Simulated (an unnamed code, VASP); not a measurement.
# Cross-check of BaSrTi2O6 (BaTiO3/SrTiO3 (001), perovskite) between VASP and the unnamed code, part 2 of 2

Wanted: the spread between two codes on one cell, functional and k mesh.  The structure shown is the end of the VASP relaxation below.

VASP 6.6.1 and the unnamed code.

So far: The structure; VASP: relaxation, LDA.

## 3. The unnamed code: single point, LDA

Level of this step: the unnamed code beside VASP: Kohn-Sham DFT, plane waves, LDA (unnamed code).

The unnamed code runs on its default PAW (the set named soft_2) files.

The same cell, functional (in two slightly different forms), mesh and smearing now go to the unnamed code, which takes its cutoff from its data sets.

File input.yaml:

```yaml
crystal:
  lattice:
    - [3.93935252, 0.0, 0.0]
    - [0.0, 3.93935252, 0.0]
    - [0.0, 0.0, 23.3487188]
  atoms:
    - { symbol: Ba, position: [0.0, 0.0, 0.99968028] }
    - { symbol: Ba, position: [0.0, 0.0, 0.16905968] }
    - { symbol: Ba, position: [0.0, 0.0, 0.33873531] }
    - { symbol: O, position: [0.5, 0.5, 0.99985612] }
    - { symbol: O, position: [0.5, 0.0, 0.08419216] }
    - { symbol: O, position: [0.0, 0.5, 0.08419216] }
    - { symbol: O, position: [0.5, 0.5, 0.16898023] }
    - { symbol: O, position: [0.5, 0.0, 0.2537836] }
    - { symbol: O, position: [0.0, 0.5, 0.2537836] }
    - { symbol: O, position: [0.5, 0.5, 0.33825139] }
    - { symbol: O, position: [0.5, 0.0, 0.42429683] }
    - { symbol: O, position: [0.0, 0.5, 0.42429683] }
    - { symbol: O, position: [0.5, 0.5, 0.50504327] }
    - { symbol: O, position: [0.5, 0.0, 0.58718398] }
    - { symbol: O, position: [0.0, 0.5, 0.58718398] }
    - { symbol: O, position: [0.5, 0.5, 0.66919034] }
    - { symbol: O, position: [0.5, 0.0, 0.75140484] }
    - { symbol: O, position: [0.0, 0.5, 0.75140484] }
    - { symbol: O, position: [0.5, 0.5, 0.83335521] }
    - { symbol: O, position: [0.5, 0.0, 0.91395654] }
    - { symbol: O, position: [0.0, 0.5, 0.91395654] }
    - { symbol: Ti, position: [0.5, 0.5, 0.0845875] }
    - { symbol: Ti, position: [0.5, 0.5, 0.25398186] }
    - { symbol: Ti, position: [0.5, 0.5, 0.42337345] }
    - { symbol: Ti, position: [0.5, 0.5, 0.58731725] }
    - { symbol: Ti, position: [0.5, 0.5, 0.75147808] }
    - { symbol: Ti, position: [0.5, 0.5, 0.91531293] }
    - { symbol: Sr, position: [0.0, 0.0, 0.50549755] }
    - { symbol: Sr, position: [0.0, 0.0, 0.66934575] }
    - { symbol: Sr, position: [0.0, 0.0, 0.83346394] }
hamiltonian:
  xc: lda
  pseudopotentials: { kind: paw }
kpoints:
  mp_grid: { grid: [6, 6, 1] }
scf:
  occupations: { method: gaussian, width: 0.05 }
  n_extra_bands: 11
output:
  forces: true
  eigenvalues: true
```

Run with:

```
$ dft run input.yaml --threads 8 --pin off --max-ram 18432MiB --backend cpu --events-out ev --progress --plain --runs-dir out
```

Numbers of over 12 decimals in the logs are rounded to 6 here.

What it wrote:

```text
scf.n_extra_bands = 11 over 120 filled bands (N_el = 240.0): the run solves 131 bands
Engine: dft, aarch64-unknown-linux-gnu
Pseudopotentials: kind: paw
Pseudopotential: Ba, paw, valence charge 10, recommended cutoff 420 eV (normal), Ba.paw
Pseudopotential: O, paw, valence charge 6, recommended cutoff 420 eV (normal), O.paw
Pseudopotential: Ti, paw, valence charge 12, recommended cutoff 420 eV (normal), Ti.paw
Pseudopotential: Sr, paw, valence charge 10, recommended cutoff 420 eV (normal), Sr.paw
Functional definition: SPW92
  exchange = slater_x
  correlation = pw_c
Crystal: 30 atoms, lattice volume = 362.337 Å³
Basis set: ecut = 420 eV, 7135 PW (Γ)
Bands: 131, of which v1, the nominal top of the filled ones, is band 120 counted from 1 (119 counted from 0)
Symmetry: 8 space group operations
Space group: P4mm (ITA 99), of the structure as read, at distance tolerance 7.1e-5 Å
k-points: 10 of 36
Non-local potential: Ba, projectors of the file, l = 0: 3, l = 1: 2, l = 2: 2, l = 3: 2
Non-local potential: O, projectors of the file, l = 0: 2, l = 1: 2, l = 2: 1
Non-local potential: Ti, projectors of the file, l = 0: 3, l = 1: 2, l = 2: 3, l = 3: 1
Non-local potential: Sr, projectors of the file, l = 0: 3, l = 1: 2, l = 2: 2
PAW form: soft (Blöchl's): semilocal exchange-correlation on the pseudo side does not see the compensation charge
PAW frozen core: Ba, regenerated for the run's functional, and the local potential with it (the file was generated under x = pbe(κ = 0.804, μ = 0.219515), c = pbe(β = 0.066725))
PAW frozen core: O, regenerated for the run's functional, and the local potential with it (the file was generated under x = pbe(κ = 0.804, μ = 0.219515), c = pbe(β = 0.066725))
PAW frozen core: Ti, regenerated for the run's functional, and the local potential with it (the file was generated under x = pbe(κ = 0.804, μ = 0.219515), c = pbe(β = 0.066725))
PAW frozen core: Sr, regenerated for the run's functional, and the local potential with it (the file was generated under x = pbe(κ = 0.804, μ = 0.219515), c = pbe(β = 0.066725))
PAW one-centre angular grid: Ba, 194 points (default); XC on 64 Gauss nodes
PAW one-centre angular grid: O, 110 points (default); XC on 64 Gauss nodes
PAW one-centre angular grid: Ti, 590 points (default); XC on 64 Gauss nodes
PAW one-centre angular grid: Sr, 110 points (default); XC on 64 Gauss nodes
Initial density: superposition of atomic densities (neutral atoms: chi_scale 0, normalization atom), corrected by the library's trained network
Initial wavefunctions: pseudopotential atomic-orbital guess
Functional: x = slater, c = lda
SCF iter   1: F=—  HF=-52421.828907 eV  |F-HF|=—  |Δ(HF+E_count)|=         —  Δρ=1.90e-2  dr2=1.29e0  ethr=1.77e-3  ⟨swp⟩=6.3  Hψ=5904  notcnv=0
preconditioner: auto → Resta (q_TF=auto, 2.547 Å⁻¹)  ε∞=7.3  [insulator: Δε(μ)=1.359 eV  Ē_g=10.608 eV  σ=0.050 eV  W_gap=1.00  n_scr=114 (ndim 8)  ℏωp=26.6 eV  f_vac=0.000  D(μ)=0.00/eV (n_scr^D=0)  ε∞_Penn≈7.3]
SCF iter   2: F=—  HF=-52421.578321 eV  |F-HF|=—  |Δ(HF+E_count)|=   2.51e-1  Δρ=4.29e-3  dr2=6.72e-2  ethr=5.38e-4  ⟨swp⟩=2.0  Hψ=2194  notcnv=0  defer=52
SCF iter   3: F=—  HF=-52421.566970 eV  |F-HF|=—  |Δ(HF+E_count)|=   1.14e-2  Δρ=1.96e-3  dr2=1.63e-2  ethr=2.80e-5  ⟨swp⟩=2.5  Hψ=1982  notcnv=0  defer=52
SCF iter   4: F=—  HF=-52421.564026 eV  |F-HF|=—  |Δ(HF+E_count)|=   2.94e-3  Δρ=5.87e-4  dr2=1.55e-3  ethr=6.78e-6  ⟨swp⟩=2.6  Hψ=2930  notcnv=0  defer=54
SCF iter   5: F=—  HF=-52421.563747 eV  |F-HF|=—  |Δ(HF+E_count)|=   2.79e-4  Δρ=1.56e-4  dr2=1.40e-4  ethr=6.47e-7  ⟨swp⟩=2.0  Hψ=2188  notcnv=0  defer=53
SCF iter   6: F=—  HF=-52421.563735 eV  |F-HF|=—  |Δ(HF+E_count)|=   1.16e-5  Δρ=8.06e-5  dr2=2.52e-5  ethr=5.81e-8  ⟨swp⟩=2.0  Hψ=2097  notcnv=0  defer=53
SCF iter   7: F=—  HF=-52421.564193 eV  |F-HF|=—  |Δ(HF+E_count)|=   4.58e-4  Δρ=1.88e-5  dr2=1.28e-6  ethr=1.05e-8  ⟨swp⟩=2.0  Hψ=2306  notcnv=0  defer=53
SCF iter   8: F=—  HF=-52421.564193 eV  |F-HF|=—  |Δ(HF+E_count)|=   2.17e-7  Δρ=6.79e-6  dr2=1.76e-7  ethr=5.32e-10  ⟨swp⟩=2.1  Hψ=2167  notcnv=0  defer=53
SCF iter   9: F=-52421.564193 eV  HF=-52421.564193 eV  |F-HF|=2.69e-8  |Δ(HF+E_count)|=   2.34e-8  Δρ=3.37e-6  dr2=3.54e-8  ethr=4.17e-11  ⟨swp⟩=10.8  Hψ=7703  notcnv=0
SCF 1 converged in 9 iterations: F = -52421.564193 eV  dr2 = 3.54e-8
  greatest PAW one-centre occupation: 0.999 electrons in one spin orbital (limit 2), on the Ti atom at site 25 (counted from 0), in its partial waves of l = 0
SCF converged after 9 iterations
Free energy (F): -52421.564193 eV
Harris-Foulkes:  -52421.564193 eV  (|F-HF|=2.69e-8)
Internal energy: -52421.564193 eV  (E = F + TS)
E sigma→0 (E₀):  -52421.564193 eV
Fermi energy:    11.003938 eV
--- Per-component energies (eV) ---
  E_band       = -1010.162713
  E_kinetic    = 6038.598701
  E_local      = -13404.549420  (includes V_loc(G=0)·N_el)
  E_nonlocal   = 1733.410312
  E_hartree    = 4934.525832
  E_xc         = -2926.971220
  E_vxc        = -3335.661252  (∫ρ·V_xc dr)
  E_paw        = -31589.173304  (= ΣΔE_a)
  E_vpaw       = -1911.056909  (= ΣTr[D̂ρ^β])
  E_aug_tail   = 0.045608  (compensation charges beyond the density's cutoff)
  E_ewald      = -17212.880943
  E_core_change = 5.430242  (= ΣΔE_core)
  E_smearing   = -0.000000  (= −TS)
  E_closure    = 0.000000  (closes the sum)
  Σ components = -52421.564193   (vs F -52421.564193, Δ=0.00e0)
--- Forces (eV/Å), atoms counted from 1 ---
  atom   1  Ba     0.00000000     0.00000000     0.00365875
  atom   2  Ba     0.00000000     0.00000000     0.01479796
  atom   3  Ba     0.00000000     0.00000000    -0.00816950
  atom   4  O      0.00000000     0.00000000    -0.00779596
  atom   5  O      0.00000000     0.00000000     0.02536601
  atom   6  O     -0.00000000     0.00000000     0.02536601
  atom   7  O      0.00000000     0.00000000    -0.00352699
  atom   8  O      0.00000000     0.00000000     0.00433738
  atom   9  O      0.00000000     0.00000000     0.00433738
  atom  10  O     -0.00000000     0.00000000    -0.00547330
  atom  11  O      0.00000000     0.00000000     0.02323619
  atom  12  O      0.00000000     0.00000000     0.02323619
  atom  13  O      0.00000000     0.00000000    -0.01015315
  atom  14  O      0.00000000     0.00000000    -0.00592611
  atom  15  O     -0.00000000     0.00000000    -0.00592611
  atom  16  O      0.00000000     0.00000000     0.00268745
  atom  17  O      0.00000000     0.00000000    -0.03777410
  atom  18  O      0.00000000     0.00000000    -0.03777410
  atom  19  O     -0.00000000     0.00000000     0.00702981
  atom  20  O      0.00000000     0.00000000    -0.01721181
  atom  21  O     -0.00000000     0.00000000    -0.01721181
  atom  22  Ti     0.00000000     0.00000000    -0.01641122
  atom  23  Ti     0.00000000     0.00000000    -0.00657163
  atom  24  Ti     0.00000000     0.00000000     0.03180724
  atom  25  Ti    -0.00000000     0.00000000     0.02042643
  atom  26  Ti    -0.00000000     0.00000000     0.03550287
  atom  27  Ti     0.00000000     0.00000000    -0.02320584
  atom  28  Sr     0.00000000     0.00000000    -0.02395141
  atom  29  Sr     0.00000000     0.00000000     0.02068745
  atom  30  Sr    -0.00000000     0.00000000    -0.01538923
  max |Σ_I F_I| component: 4.85e-6 eV/Å
--- Band table (eV; the first three rows and the last of 10) ---
  k-point 0: bands = [... 116 lower, 9.7227, 9.9147, 9.9233, 9.9233, 11.8768, 11.9101, 11.9101, 11.9239, ... 7 higher]
  k-point 1: bands = [... 116 lower, 9.5106, 9.5361, 9.7355, 9.7536, 11.9465, 12.4277, 12.4400, 12.4706, ... 7 higher]
  k-point 2: bands = [... 116 lower, 9.5134, 9.7244, 9.7260, 9.8212, 12.0230, 12.5807, 12.5858, 13.3669, ... 7 higher]
  k-point 9: bands = [... 116 lower, 10.0750, 10.1190, 10.1301, 10.1301, 13.8308, 13.8308, 13.9887, 13.9887, ... 7 higher]
```

The job ended after 18 s (8 threads of Arm Neoverse N1, shared host; peak memory 2 GiB).

## 4. Side by side

Known differences besides the PAW data sets themselves: the two LDA forms differ slightly; the cutoff is 420 eV in the unnamed code and 520 eV in VASP (PREC = Normal, projectors in real space); the unnamed code makes its cores anew for this functional, VASP keeps those of its LDA data sets. Total energies have different zeros and are not compared.

Both answers:

```
              quantity  unnamed  VASP  difference
gap on the k mesh (eV)   1.747  1.716      +0.030
```

At this near-relaxed geometry the largest component of a force difference is 26 meV/Å.

## 5. What came out

| Quantity | Value |
| --- | --- |
| difference in gap on the k mesh (single point, LDA) | 0.030 eV |
| r.m.s. force difference (single point, LDA) | 8.0 meV/Å |

The r.m.s. force difference is 8.0 meV/Å (single point, LDA), within the 12 meV/Å picked in this series as the mark of a large difference. How closely two codes agree says nothing of how well the functional describes the real material.

[Lines on the potential files, build, host, timing and source positions are cut from VASP's logs without a mark.]

[Logs are printed without paths, hosts, clocks, repeated set-up lines and the standing remarks that a program may print on its own settings, such as how far it seeks lower states.]

[Hosts, paths, dates, database ids (printed as entryN), source tags and the programs' standing remarks are cut or masked in the printed files.]
